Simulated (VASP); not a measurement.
VASP runs on SiRu (space group P2_13) share one base input (PBE GGA, plane waves, VASP's PBE PAW potentials (set 64)) and change the settings named in each case.

### INCAR
```
# general
SYSTEM =SiRu
PREC   =Accurate
ENCUT  =300
LREAL  =.FALSE.
LASPH  =.TRUE.

# electronic loop
EDIFF  =1E-6
NELM   =100
ALGO   =Normal
LMAXMIX=4

# smearing
ISMEAR =-1
SIGMA  =0.02

# functional
GGA    =PE

# ions
ISIF   =2

# output
LWAVE  =.FALSE.
LCHARG =.FALSE.
```

File KPOINTS:
```
kpoints
0
gamma
  4 4 4
0 0 0
```

**POSCAR**
```
SiRu
4.70860
  1.0000000000   0.0000000000   0.0000000000
  0.0000000000   1.0000000000   0.0000000000
  0.0000000000   0.0000000000   1.0000000000
Si Ru
4 4
Cartesian
  0.1624200000   0.3375800000   0.6624200000
  0.3375800000   0.6624200000   0.1624200000
  0.6624200000   0.1624200000   0.3375800000
  0.8375800000   0.8375800000   0.8375800000
  0.8705900000   0.6294100000   0.3705900000
  0.6294100000   0.3705900000   0.8705900000
  0.3705900000   0.8705900000   0.6294100000
  0.1294100000   0.1294100000   0.1294100000
```

POTCAR, in this order: Si Ru_pv (PBE.64 set). Program: vasp_std.

| change | E(σ→0) (eV/atom) | pressure (GPa) | largest force (eV/Å) | gap on the mesh (eV) | −TS (eV) |
|---|---|---|---|---|---|
| base run | -7.9537 | 3.78 | 0.109 | 0.24 | -0.0002 |
| GGA removed, POTCAR Si Ru_pv (LDA.64 set) | -9.0109 | -6.71 | 0.053 | 0.22 | -0.0003 |
| GGA_COMPAT = .FALSE., LNONCOLLINEAR = .TRUE., LSORBIT = .TRUE., MAGMOM = 0.0 0.0 0.0 0.0 0.0 0.0 0.0 0.0 0.0 0.0 0.0 0.0 0.0 0.0 0.0 0.0 0.0 0.0 0.0 0.0 0.0 0.0 0.0 0.0, program vasp_ncl | -8.0164 | ___ | ___ | ___ | ___ |
| KPOINTS 2×2×2 Γ-centred mesh | -7.9296 | 4.43 | 0.093 | 0.44 | 0.0000 |

### Question
Complete the blanks.

### Answer

- GGA_COMPAT = .FALSE., LNONCOLLINEAR = .TRUE., LSORBIT = .TRUE., MAGMOM = 0.0 0.0 0.0 0.0 0.0 0.0 0.0 0.0 0.0 0.0 0.0 0.0 0.0 0.0 0.0 0.0 0.0 0.0 0.0 0.0 0.0 0.0 0.0 0.0, program vasp_ncl, pressure (GPa): 3.86
- GGA_COMPAT = .FALSE., LNONCOLLINEAR = .TRUE., LSORBIT = .TRUE., MAGMOM = 0.0 0.0 0.0 0.0 0.0 0.0 0.0 0.0 0.0 0.0 0.0 0.0 0.0 0.0 0.0 0.0 0.0 0.0 0.0 0.0 0.0 0.0 0.0 0.0, program vasp_ncl, largest force (eV/Å): 0.116
- GGA_COMPAT = .FALSE., LNONCOLLINEAR = .TRUE., LSORBIT = .TRUE., MAGMOM = 0.0 0.0 0.0 0.0 0.0 0.0 0.0 0.0 0.0 0.0 0.0 0.0 0.0 0.0 0.0 0.0 0.0 0.0 0.0 0.0 0.0 0.0 0.0 0.0, program vasp_ncl, gap on the mesh (eV): 0.17
- GGA_COMPAT = .FALSE., LNONCOLLINEAR = .TRUE., LSORBIT = .TRUE., MAGMOM = 0.0 0.0 0.0 0.0 0.0 0.0 0.0 0.0 0.0 0.0 0.0 0.0 0.0 0.0 0.0 0.0 0.0 0.0 0.0 0.0 0.0 0.0 0.0 0.0, program vasp_ncl, −TS (eV): -0.0005

Energies of different potentials or functionals have different zeros.  At 300 eV the pressure can carry a Pulay error.

Left out are runs that ran out of time, are held back, or changed the cell or the kind of run, fixed moments of cells without a moment, rows past the twelfth, gaps on odd meshes, pressures of charged cells and columns that move by less than the noise.

The structure comes from a computed database's SiRu entry; how it stands against other phases isn't given here. The cell was not relaxed at this level, forces remain on its atoms.
